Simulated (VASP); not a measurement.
A convergence study with VASP on CuI (space group P6_3mc): a few settings are varied, all else stays as given below, so the limit is that of these other settings.

```xyz
4
Lattice="4.2437 0.0000 0.0000 -2.1218 3.6752 0.0000 0.0000 0.0000 6.9884" Properties=species:S:1:pos:R:3 pbc="T T T"
Cu     2.1219     1.2250     6.0986
Cu     0.0000     2.4501     2.6044
I      2.1219     1.2250     3.5104
I      0.0000     2.4501     0.0162
```

The numbers are results of PBE GGA, VASP's PBE PAW potentials (set 64) (plane waves; VASP), not measurements. The last row used: 550 eV cut-off, 13×13×7 Γ-centred mesh, second-order Methfessel-Paxton smearing of 0.40 eV, potentials Cu I.

```
setting                                  E (eV/atom)  pressure (GPa)  irreducible k-points
---------------------------------------  -----------  --------------  --------------------
ISMEAR = -1, SIGMA = 0.01, 3×3×2 mesh        -2.7336            1.86                     6
ISMEAR = -1, SIGMA = 0.1, 3×3×2 mesh         -2.7335            1.91                     6
ISMEAR = 0, SIGMA = 0.01, 3×3×2 mesh         -2.7336            1.86                     6
ISMEAR = 0, SIGMA = 0.2, 3×3×2 mesh          -2.7336            1.86                     6
ISMEAR = 1, SIGMA = 0.05, 3×3×2 mesh         -2.7335            1.86                     6
ISMEAR = 1, SIGMA = 0.2, 3×3×2 mesh          -2.7333            1.86                     6
ISMEAR = 2, SIGMA = 0.05, 3×3×2 mesh         -2.7335            1.86                     6
ISMEAR = 2, SIGMA = 0.2, 3×3×2 mesh          -2.7333            1.86                     6
ISMEAR = -1, SIGMA = 0.01, 7×7×4 mesh        -2.7748            1.32                    24
ISMEAR = -1, SIGMA = 0.2, 7×7×4 mesh         -2.7744            1.33                    24
ISMEAR = 0, SIGMA = 0.01, 7×7×4 mesh         -2.7748            1.32                    24
ISMEAR = 0, SIGMA = 0.4, 7×7×4 mesh          -2.7748            1.32                    24
ISMEAR = 1, SIGMA = 0.05, 7×7×4 mesh         -2.7748            1.32                    24
ISMEAR = 1, SIGMA = 0.4, 7×7×4 mesh          -2.7752            1.25                    24
ISMEAR = 2, SIGMA = 0.05, 7×7×4 mesh         -2.7748            1.32                    24
ISMEAR = 2, SIGMA = 0.4, 7×7×4 mesh          -2.7746            1.31                    24
ISMEAR = -1, SIGMA = 0.05, 13×13×7 mesh      -2.7750            1.32                    84
ISMEAR = -1, SIGMA = 0.2, 13×13×7 mesh       -2.7746            1.32                    84
ISMEAR = 0, SIGMA = 0.1, 13×13×7 mesh        -2.7750            1.32                    84
ISMEAR = 0, SIGMA = 0.4, 13×13×7 mesh        -2.7750            1.33                    84
ISMEAR = 1, SIGMA = 0.1, 13×13×7 mesh        -2.7750            1.32                    84
ISMEAR = 1, SIGMA = 0.4, 13×13×7 mesh              ?               ?                    84
ISMEAR = 2, SIGMA = 0.1, 13×13×7 mesh        -2.7750            1.32                    84
ISMEAR = 2, SIGMA = 0.4, 13×13×7 mesh        -2.7748            1.32                    84
```

### Question
Some entries are withheld; supply them.

### Answer

- ISMEAR = 1, SIGMA = 0.4, 13×13×7 mesh, E (eV/atom): -2.7753
- ISMEAR = 1, SIGMA = 0.4, 13×13×7 mesh, pressure (GPa): 1.26

Left out are rungs that failed or repeat a setting and relaxations that didn't move; long series are thinned to 24 rows.

The structure comes from a computed database's CuI entry (P6_3mc); how it stands against other phases isn't given here. The cell was not relaxed at this level.
